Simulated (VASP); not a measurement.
Computed with PBE GGA with D3 dispersion (zero damping), VASP's PBE PAW potentials (set 64) (plane waves; VASP 6.6.1).

A VASP calculation is set up with these files.

**KPOINTS**
```
Automatic
0
Gamma
  5 5 7
0 0 0
```

File POSCAR:
```
MgF2
1.0
  4.6060786830   0.0000000000   0.0000000000
  0.0000000000   4.6060786830   0.0000000000
  0.0000000000   0.0000000000   3.0416270980
Mg F
2 4
Cart
  0.0000000000   0.0000000000   0.0000000000
  2.3030393415   2.3030393415   1.5208135490
  1.3945377865   1.3945377865   0.0000000000
  3.6975771280   0.9085015550   1.5208135490
  0.9085015550   3.6975771280   1.5208135490
  3.2115408965   3.2115408965   0.0000000000
```

**INCAR**
```
SYSTEM = MgF2
PREC = Accurate
ENCUT = 520
EDIFF = 1E-7
NELM = 100
ALGO = Normal
LREAL = .FALSE.
LASPH = .TRUE.
ISMEAR = 0
SIGMA = 0.05
GGA = PE
IVDW = 11
LWAVE = .FALSE.
LCHARG = .FALSE.
ISIF = 4
IBRION = 2
NSW = 30
EDIFFG = -0.01
```

POTCAR, in this order: Mg F (PBE.64 set). Program: vasp_std.

**Question.** Estimate the energy per atom (σ→0), dispersion energy (per mole of cells, each of two formula units), band gap (on the k-mesh).

**Answer.** 
- energy per atom (σ→0) = -5.376 eV/atom
- dispersion energy (per mole of cells) = -74.2 kJ/mol
- band gap (on the k-mesh) = 7.17 eV

**OSZICAR**
```
...
       N       E                     dE             d eps       ncg     rms          rms(c)
DAV:   1    -0.314889380911E+02   -0.15190E-05   -0.48983E-02   960   0.206E+00    0.376E-02
DAV:   2    -0.314890232017E+02   -0.85111E-04   -0.98878E-04  1104   0.269E-01    0.209E-02
DAV:   3    -0.314890150776E+02    0.81241E-05   -0.59728E-06  1076   0.308E-02    0.113E-02
DAV:   4    -0.314890119847E+02    0.30929E-05   -0.82091E-06  1072   0.338E-02    0.170E-03
DAV:   5    -0.314890121422E+02   -0.15758E-06   -0.17193E-06  1024   0.105E-02    0.134E-03
DAV:   6    -0.314890121365E+02    0.57012E-08   -0.11268E-08   528   0.122E-03
   2 F= -.32257792E+02 E0= -.32257792E+02  d E =-.943049E-04
```

The compound is MgF2 in the rutile structure. This cell is one point of a volume scan, at 0.97 of the reference volume. Symmetry was kept, so distortions that lower it aren't found.
